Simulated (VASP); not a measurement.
OSZICAR of a VASP run on Hf31O64:

OSZICAR:
```
...
RMM:   4    -0.953486438557E+03    0.51575E-04   -0.37435E-04   650   0.273E-02    0.434E-02
RMM:   5    -0.953486425299E+03    0.13258E-04   -0.74694E-05   553   0.137E-02    0.182E-02
RMM:   6    -0.953486425958E+03   -0.65906E-06   -0.23333E-05   374   0.692E-03
  13 F= -.95348643E+03 E0= -.95347539E+03  d E =-.262628E-02
       N       E                     dE             d eps       ncg     rms          rms(c)
DAV:   1    -0.953486497840E+03   -0.72541E-04   -0.28016E-01   620   0.107E+00    0.161E-01
RMM:   2    -0.953486972233E+03   -0.47439E-03   -0.55900E-03   606   0.143E-01    0.795E-02
RMM:   3    -0.953486999487E+03   -0.27254E-04   -0.82753E-04   658   0.450E-02    0.716E-02
RMM:   4    -0.953486948176E+03    0.51311E-04   -0.19776E-04   619   0.210E-02    0.307E-02
RMM:   5    -0.953486943371E+03    0.48051E-05   -0.68342E-05   531   0.116E-02
  14 F= -.95348694E+03 E0= -.95347637E+03  d E =-.517413E-03
       N       E                     dE             d eps       ncg     rms          rms(c)
DAV:   1    -0.953487050250E+03   -0.10207E-03   -0.24337E-02   628   0.315E-01    0.464E-02
RMM:   2    -0.953487088676E+03   -0.38426E-04   -0.47653E-04   606   0.419E-02    0.232E-02
RMM:   3    -0.953487089054E+03   -0.37823E-06   -0.60735E-05   487   0.128E-02    0.203E-02
RMM:   4    -0.953487084217E+03    0.48367E-05   -0.14744E-05   357   0.604E-03
  15 F= -.95348708E+03 E0= -.95347638E+03  d E =-.658259E-03
       N       E                     dE             d eps       ncg     rms          rms(c)
DAV:   1    -0.953486854697E+03    0.23436E-03   -0.23960E-01   628   0.100E+00    0.134E-01
RMM:   2    -0.953487248893E+03   -0.39420E-03   -0.45746E-03   606   0.131E-01    0.555E-02
RMM:   3    -0.953487273602E+03   -0.24710E-04   -0.60249E-04   659   0.392E-02    0.448E-02
RMM:   4    -0.953487258606E+03    0.14996E-04   -0.12486E-04   613   0.161E-02    0.262E-02
RMM:   5    -0.953487252967E+03    0.56392E-05   -0.31414E-05   394   0.864E-03
  16 F= -.95348725E+03 E0= -.95347681E+03  d E =-.168750E-03
       N       E                     dE             d eps       ncg     rms          rms(c)
DAV:   1    -0.953487266942E+03   -0.83356E-05   -0.41421E-02   628   0.418E-01    0.556E-02
RMM:   2    -0.953487333406E+03   -0.66464E-04   -0.78573E-04   606   0.545E-02    0.227E-02
RMM:   3    -0.953487335932E+03   -0.25260E-05   -0.93130E-05   560   0.161E-02    0.178E-02
RMM:   4    -0.953487333192E+03    0.27404E-05   -0.18474E-05   363   0.652E-03
  17 F= -.95348733E+03 E0= -.95347679E+03  d E =-.248974E-03
       N       E                     dE             d eps       ncg     rms          rms(c)
DAV:   1    -0.953487131515E+03    0.20442E-03   -0.19931E-01   628   0.923E-01    0.120E-01
RMM:   2    -0.953487477743E+03   -0.34623E-03   -0.39385E-03   606   0.123E-01    0.547E-02
RMM:   3    -0.953487505400E+03   -0.27658E-04   -0.55403E-04   663   0.370E-02    0.502E-02
RMM:   4    -0.953487479438E+03    0.25963E-04   -0.11011E-04   590   0.156E-02    0.225E-02
RMM:   5    -0.953487475794E+03    0.36435E-05   -0.33571E-05   409   0.872E-03
  18 F= -.95348748E+03 E0= -.95347700E+03  d E =-.142603E-03
       N       E                     dE             d eps       ncg     rms          rms(c)
DAV:   1    -0.953487515757E+03   -0.36320E-04   -0.27296E-02   628   0.342E-01    0.437E-02
RMM:   2    -0.953487561357E+03   -0.45600E-04   -0.52830E-04   606   0.450E-02    0.200E-02
RMM:   3    -0.953487563964E+03   -0.26067E-05   -0.67627E-05   496   0.134E-02    0.182E-02
RMM:   4    -0.953487559914E+03    0.40497E-05   -0.12453E-05   354   0.559E-03
  19 F= -.95348756E+03 E0= -.95347707E+03  d E =-.226723E-03
       N       E                     dE             d eps       ncg     rms          rms(c)
DAV:   1    -0.953487410318E+03    0.15365E-03   -0.13503E-01   628   0.761E-01    0.969E-02
RMM:   2    -0.953487640237E+03   -0.22992E-03   -0.26160E-03   606   0.100E-01    0.397E-02
RMM:   3    -0.953487653874E+03   -0.13637E-04   -0.34377E-04   660   0.296E-02    0.299E-02
RMM:   4    -0.953487649422E+03    0.44524E-05   -0.68316E-05   530   0.120E-02
  20 F= -.95348765E+03 E0= -.95347716E+03  d E =-.895077E-04
       N       E                     dE             d eps       ncg     rms          rms(c)
DAV:   1    -0.953487658802E+03   -0.49276E-05   -0.23407E-02   628   0.318E-01    0.402E-02
RMM:   2    -0.953487699515E+03   -0.40713E-04   -0.46770E-04   606   0.426E-02    0.156E-02
RMM:   3    -0.953487701231E+03   -0.17161E-05   -0.50275E-05   455   0.122E-02    0.117E-02
RMM:   4    -0.953487700120E+03    0.11109E-05   -0.93963E-06   348   0.486E-03
  21 F= -.95348770E+03 E0= -.95347721E+03  d E =-.140206E-03
       N       E                     dE             d eps       ncg     rms          rms(c)
DAV:   1    -0.953487583479E+03    0.11775E-03   -0.11367E-01   620   0.699E-01    0.903E-02
RMM:   2    -0.953487781971E+03   -0.19849E-03   -0.22409E-03   606   0.927E-02    0.385E-02
RMM:   3    -0.953487797292E+03   -0.15320E-04   -0.30224E-04   662   0.276E-02    0.341E-02
RMM:   4    -0.953487786870E+03    0.10422E-04   -0.59927E-05   492   0.114E-02    0.172E-02
RMM:   5    -0.953487784333E+03    0.25366E-05   -0.15498E-05   357   0.620E-03
  22 F= -.95348778E+03 E0= -.95347726E+03  d E =-.842133E-04
       N       E                     dE             d eps       ncg     rms          rms(c)
DAV:   1    -0.953487806766E+03   -0.19896E-04   -0.15314E-02   628   0.257E-01    0.329E-02
RMM:   2    -0.953487832735E+03   -0.25969E-04   -0.29624E-04   606   0.337E-02    0.143E-02
RMM:   3    -0.953487833993E+03   -0.12588E-05   -0.34431E-05   400   0.991E-03    0.126E-02
RMM:   4    -0.953487832318E+03    0.16758E-05   -0.70477E-06   345   0.412E-03
  23 F= -.95348783E+03 E0= -.95347732E+03  d E =-.132198E-03
       N       E                     dE             d eps       ncg     rms          rms(c)
DAV:   1    -0.953487767323E+03    0.66670E-04   -0.57523E-02   613   0.497E-01    0.611E-02
RMM:   2    -0.953487870488E+03   -0.10316E-03   -0.11405E-03   606   0.664E-02    0.268E-02
RMM:   3    -0.953487880218E+03   -0.97298E-05   -0.16243E-04   653   0.198E-02    0.240E-02
RMM:   4    -0.953487874765E+03    0.54526E-05   -0.28428E-05   388   0.806E-03
  24 F= -.95348787E+03 E0= -.95347738E+03  d E =-.424476E-04
       N       E                     dE             d eps       ncg     rms          rms(c)
DAV:   1    -0.953487884920E+03   -0.47020E-05   -0.58655E-03   620   0.160E-01    0.196E-02
RMM:   2    -0.953487896029E+03   -0.11110E-04   -0.12263E-04   602   0.219E-02    0.867E-03
RMM:   3    -0.953487896466E+03   -0.43719E-06   -0.11728E-05   350   0.630E-03    0.736E-03
RMM:   4    -0.953487895905E+03    0.56122E-06   -0.29587E-06   340   0.258E-03
  25 F= -.95348790E+03 E0= -.95347740E+03  d E =-.635877E-04
       N       E                     dE             d eps       ncg     rms          rms(c)
DAV:   1    -0.953487923160E+03   -0.26694E-04   -0.12465E-02   613   0.232E-01    0.287E-02
RMM:   2    -0.953487946366E+03   -0.23205E-04   -0.25388E-04   606   0.313E-02    0.141E-02
RMM:   3    -0.953487947490E+03   -0.11242E-05   -0.31532E-05   395   0.938E-03    0.121E-02
RMM:   4    -0.953487946052E+03    0.14373E-05   -0.70810E-06   350   0.404E-03
  26 F= -.95348795E+03 E0= -.95347746E+03  d E =-.501471E-04
       N       E                     dE             d eps       ncg     rms          rms(c)
DAV:   1    -0.953487945817E+03    0.16731E-05   -0.16475E-05   484   0.863E-03    0.249E-03
RMM:   2    -0.953487945938E+03   -0.12169E-06   -0.16971E-06   329   0.265E-03    0.169E-03
RMM:   3    -0.953487945931E+03    0.78398E-08   -0.12226E-07    91   0.901E-04    0.108E-03
RMM:   4    -0.953487945929E+03    0.14843E-08    0.00000E+00    62   0.856E-04
  27 F= -.95348795E+03 E0= -.95347746E+03  d E =-.500238E-04
       N       E                     dE             d eps       ncg     rms          rms(c)
DAV:   1    -0.953487988414E+03   -0.42483E-04   -0.13513E-03   613   0.745E-02    0.114E-02
RMM:   2    -0.953487990842E+03   -0.24279E-05   -0.29640E-05   357   0.106E-02    0.634E-03
RMM:   3    -0.953487990805E+03    0.37158E-07   -0.39679E-06   312   0.336E-03    0.513E-03
RMM:   4    -0.953487990559E+03    0.24511E-06   -0.12816E-06   198   0.172E-03
  28 F= -.95348799E+03 E0= -.95347751E+03  d E =-.446304E-04
       N       E                     dE             d eps       ncg     rms          rms(c)
DAV:   1    -0.953488006574E+03   -0.15770E-04   -0.13551E-03   620   0.743E-02    0.117E-02
RMM:   2    -0.953488009059E+03   -0.24849E-05   -0.30127E-05   382   0.106E-02    0.647E-03
RMM:   3    -0.953488009107E+03   -0.47796E-07   -0.43855E-06   321   0.344E-03    0.540E-03
RMM:   4    -0.953488008873E+03    0.23378E-06   -0.15525E-06   216   0.180E-03
  29 F= -.95348801E+03 E0= -.95347753E+03  d E =-.629442E-04
       N       E                     dE             d eps       ncg     rms          rms(c)
DAV:   1    -0.953488034835E+03   -0.25728E-04   -0.14091E-03   620   0.754E-02    0.124E-02
RMM:   2    -0.953488037266E+03   -0.24311E-05   -0.31004E-05   393   0.108E-02    0.658E-03
RMM:   3    -0.953488037334E+03   -0.68045E-07   -0.46810E-06   332   0.354E-03    0.563E-03
RMM:   4    -0.953488037063E+03    0.27171E-06   -0.16642E-06   233   0.185E-03
  30 F= -.95348804E+03 E0= -.95347757E+03  d E =-.281895E-04
```

**Question.** Which electronic solver shows in the log?

**Answer.** Each ionic step opens with blocked Davidson (DAV) and goes on with RMM-DIIS (RMM), the pattern of ALGO = Fast, which the INCAR had.

**Question.** Can the final energy be trusted as converged?

**Answer.** Self-consistency was reached. It stopped with EDIFF = 1E-5, NELM = 100, NSW = 60 and EDIFFG = -0.03 after 30 ionic steps (PBE GGA, plane waves, VASP's PBE PAW potentials (set 64)).  The cell is charged, with a uniform compensating background. The supercell is sampled at Γ alone, which is coarse: total energies, pressure and levels can be off, energies of defects by several tenths of an eV.

The cell is a supercell with a defect, built from HfO2 (fluorite, the high-temperature cubic form, which is unstable at 0 K; the monoclinic form is the stable one): vac_Hf, charge +2. The run is not spin-polarised, so no state with unpaired spins was tried.
